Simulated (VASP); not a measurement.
Level of theory: PBE GGA, VASP's PBE PAW potentials (set 64) (plane waves; VASP).

The input files of a VASP run:

**KPOINTS**
```
Regular mesh
0
Gamma
6 4 1
```

### POSCAR
```
CaO(110) slab
1
    3.4218915410     0.0000000000     0.0000000000
    0.0000000000     4.8392848820     0.0000000000
    0.0000000000     0.0000000000    32.2007806884
Ca O
10 10
Direct
  0.0000000000   0.0000000000   0.2637035353
  0.5000000000   0.5000000000   0.3110349818
  0.0000000000   0.0000000000   0.3676032747
  0.5000000000   0.5000000000   0.4195649267
  0.0000000000   0.0000000000   0.4736618450
  0.5000000000   0.5000000000   0.5263381550
  0.0000000000   0.0000000000   0.5804350733
  0.5000000000   0.5000000000   0.6323967253
  0.0000000000   0.0000000000   0.6889650182
  0.5000000000   0.5000000000   0.7362964647
  0.5000000000   0.0000000000   0.3105403746
  0.0000000000   0.5000000000   0.2645795757
  0.5000000000   0.0000000000   0.4192553500
  0.0000000000   0.5000000000   0.3680400073
  0.5000000000   0.0000000000   0.5261456656
  0.0000000000   0.5000000000   0.4738543344
  0.5000000000   0.0000000000   0.6319599927
  0.0000000000   0.5000000000   0.5807446500
  0.5000000000   0.0000000000   0.7354204243
  0.0000000000   0.5000000000   0.6894596254
```

INCAR:
```
! general
SYSTEM = CaO(110) slab
PREC   = Normal
ENCUT  = 450
LREAL  = Auto
LASPH  = T

! electronic loop
EDIFF  = 1E-6
NELM   = 100
NELMIN = 4
ALGO   = Normal

! smearing
ISMEAR = 0
SIGMA  = 0.05

! functional
GGA    = PE

! output
LWAVE  = F
LCHARG = F
LORBIT = 11
LVHAR  = T

! other
LDIPOL = T
IDIPOL = 3
DIPOL  = 0.5 0.5 0.5
```

POTCAR, in this order: Ca_sv O (PBE.64 set). Program: vasp_std. Read from the step before: WAVECAR.

What will the output report for the number of irreducible k-points (NKPTS), largest plane-wave count, number of space-group operations, FFT grid (NGX, NGY, NGZ)?

```
Item                                            Value
--------------------------------------  -------------
number of irreducible k-points (NKPTS)             12
largest plane-wave count                        11640
number of space-group operations                    8
FFT grid (NGX, NGY, NGZ)                18 × 28 × 168
```

The cell is a thin slab with vacuum, built from CaO (rock salt): (110) face.
